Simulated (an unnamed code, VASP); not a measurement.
# MoI: VASP beside the unnamed code

```
Mo I
1.0
     0.00000    3.17885    3.17885
     3.17885    0.00000    3.17885
     3.17885    3.17885    0.00000
Mo I
1 1
Direct
  0.00000 0.00000 0.00000
  0.75000 0.75000 0.75000
```

The cell was built by a generator and needn't be a form met in nature.

Alike in both runs: task relaxation of cell and atoms; functional LDA; k mesh 5 × 5 × 5; occupations fermi-dirac, width 0.05 eV; no spin polarisation.

|  | VASP | unnamed code |
| --- | --- | --- |
| version | VASP 6.6.1 | unnamed code |
| potentials or method | VASP PAW LDA potentials, release 64 (Mo_sv, I) | unnamed-code PAW |
| plane-wave cutoff (eV) | 600 | 420 |
| valence electrons in the cell | 21 | 31 |

The unnamed code gave:

| Item | Value |
| --- | --- |
| gap on the k mesh at the Fermi level, each at its own relaxed structure (eV) | none |
| relaxed volume (Å³/atom) | 26.48 |
| relaxed cell length with the largest relative difference (Å) | 4.215 |
| energy change over the relaxation (meV/atom) | -246 |

Task: Estimate VASP's values.

Result: gap on the k mesh at the Fermi level, each at its own relaxed structure (eV): none; relaxed volume (Å³/atom): 26.50; relaxed cell length with the largest relative difference (Å): 4.216; energy change over the relaxation (meV/atom): -245.

A gap of «none» marks a metal or a gap that the smearing closes. The two sets of potentials don't hold the same shells in valence.

Caveats: the volume moved by over 15 %; an odd number of electrons without spin polarisation forces a metal; a magnetic or distorted state may lie lower; the plane-wave basis is chosen anew once the cell has moved, so the energies of steps on either side of that aren't comparable (unnamed code); the PAW data sets come from PBE, with cores solved anew for the run's functional, which leaves a small shift of forces and pressure (unnamed code). The runs have no spin-orbit coupling, so splittings on I are missing.

Run times:

- unnamed code: 5.7 s of wall time on 2 threads of an Arm Neoverse V2, started by `dft run input.yaml --threads 2 --pin off --max-ram 5632MiB --backend cpu --events-out ev --progress --plain --runs-dir out`.

Each run was timed once on a host shared with other jobs, which can slow it. The unnamed code's time covers its whole relaxation, of 6 steps. The unnamed code was a development build. These times show the scale of the cost.
